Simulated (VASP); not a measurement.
OSZICAR of a VASP run on Mg$_{2}$Ge (antifluorite):

File OSZICAR:
```
       N       E                     dE             d eps       ncg     rms          rms(c)
DAV:   1     0.808330661616E+02    0.80833E+02   -0.90183E+03   520   0.229E+03
DAV:   2     0.143424532736E+01   -0.79399E+02   -0.77128E+02   525   0.416E+02
DAV:   3    -0.853671723597E+01   -0.99710E+01   -0.99296E+01   670   0.100E+02
DAV:   4    -0.881535129671E+01   -0.27863E+00   -0.27854E+00   575   0.180E+01
DAV:   5    -0.882150281193E+01   -0.61515E-02   -0.61512E-02   692   0.286E+00    0.329E+00
DAV:   6    -0.842314360093E+01    0.39836E+00   -0.55816E-01   625   0.427E+00    0.173E+00
DAV:   7    -0.833978955246E+01    0.83354E-01   -0.28609E-01   655   0.378E+00    0.538E-01
DAV:   8    -0.834065890000E+01   -0.86935E-03   -0.17304E-02   620   0.230E+00    0.128E-01
DAV:   9    -0.834058938133E+01    0.69519E-04   -0.11724E-03   645   0.678E-01    0.253E-02
DAV:  10    -0.834060967744E+01   -0.20296E-04   -0.60690E-05   580   0.817E-02    0.109E-02
DAV:  11    -0.834061617689E+01   -0.64995E-05   -0.13334E-05   580   0.436E-02    0.293E-03
DAV:  12    -0.834061635238E+01   -0.17548E-06   -0.14132E-06   660   0.143E-02    0.111E-03
DAV:  13    -0.834061618756E+01    0.16482E-06   -0.12902E-07   538   0.285E-03    0.362E-04
DAV:  14    -0.834061613632E+01    0.51238E-07   -0.14022E-08   315   0.131E-03
   1 F= -.89816494E+01 E0= -.89816494E+01  d E =0.000000E+00
```

Which electronic solver shows in the log?

It is blocked Davidson (ALGO = Normal, or the opening steps of other solvers). The INCAR had ALGO = Normal.

Can the final energy be trusted as converged?

The calculation finished and met its thresholds. It stopped with EDIFF = 1E-7, NELM = 100 (PBE GGA with D4 dispersion, plane waves, VASP's PBE PAW potentials (set 64)).

The compound is Mg2Ge in the antifluorite structure. It was relaxed first.
